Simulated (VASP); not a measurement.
Here is the system:

```
CELL_PARAMETERS angstrom
      4.56038    -2.37033    -0.00998
      4.56038     2.37033    -0.00998
     -4.17195     0.00000     7.97018
ATOMIC_POSITIONS crystal
  Ba 0.14142 0.85858 0.25000
  Ba 0.85858 0.14142 0.75000
  S  0.48404 0.19707 0.97863
  S  0.51596 0.80293 0.02137
  S  0.80293 0.51596 0.52137
  S  0.19707 0.48404 0.47863
```

These are PBEsol GGA, VASP's PBE PAW potentials (set 64) (plane waves; VASP 6.6.1) values and carry that method's errors. Settings: 400 eV cut-off, 6×6×3 Γ-centred mesh, tetrahedra with Blöchl corrections, potentials Ba_sv S.

Unless said otherwise, spin-orbit coupling is left out, though it shifts the bands of the heavy elements here.

Q: Tabulate the total density of states (states/eV per cell) against energy (eV; zero at the valence-band maximum or, without a gap, the Fermi level).

A: 
| E (eV) | DOS (states/eV) |
|---|---|
| -9.99 | 5.48 |
| -9.58 | 7.53 |
| -9.27 | 0.00 |
| -8.85 | 0.00 |
| -8.44 | 0.00 |
| -8.13 | 0.00 |
| -7.71 | 0.00 |
| -7.30 | 0.00 |
| -6.89 | 0.00 |
| -6.58 | 0.00 |
| -6.16 | 0.00 |
| -5.75 | 0.00 |
| -5.44 | 0.00 |
| -5.03 | 0.25 |
| -4.61 | 2.79 |
| -4.30 | 1.38 |
| -3.89 | 1.38 |
| -3.47 | 5.43 |
| -3.16 | 5.49 |
| -2.75 | 10.5 |
| -2.34 | 0.00 |
| -1.92 | 0.00 |
| -1.61 | 0.00 |
| -1.20 | 3.37 |
| -0.79 | 6.78 |
| -0.47 | 10.0 |
| -0.06 | 2.20 |
| 0.35 | 0.00 |
| 0.66 | 0.00 |
| 1.08 | 0.00 |
| 1.49 | 0.08 |
| 1.80 | 1.42 |
| 2.21 | 1.43 |
| 2.63 | 2.12 |
The table stops at 2.63 eV because only 26 bands were computed, few of them empty, so states would be missing higher up.
Within 2 eV below the valence-band maximum the largest weight inside VASP's projection spheres is S p.

The structure comes from a computed database's BaS2 entry (C2/c); how it stands against other phases isn't given here. It was relaxed first.
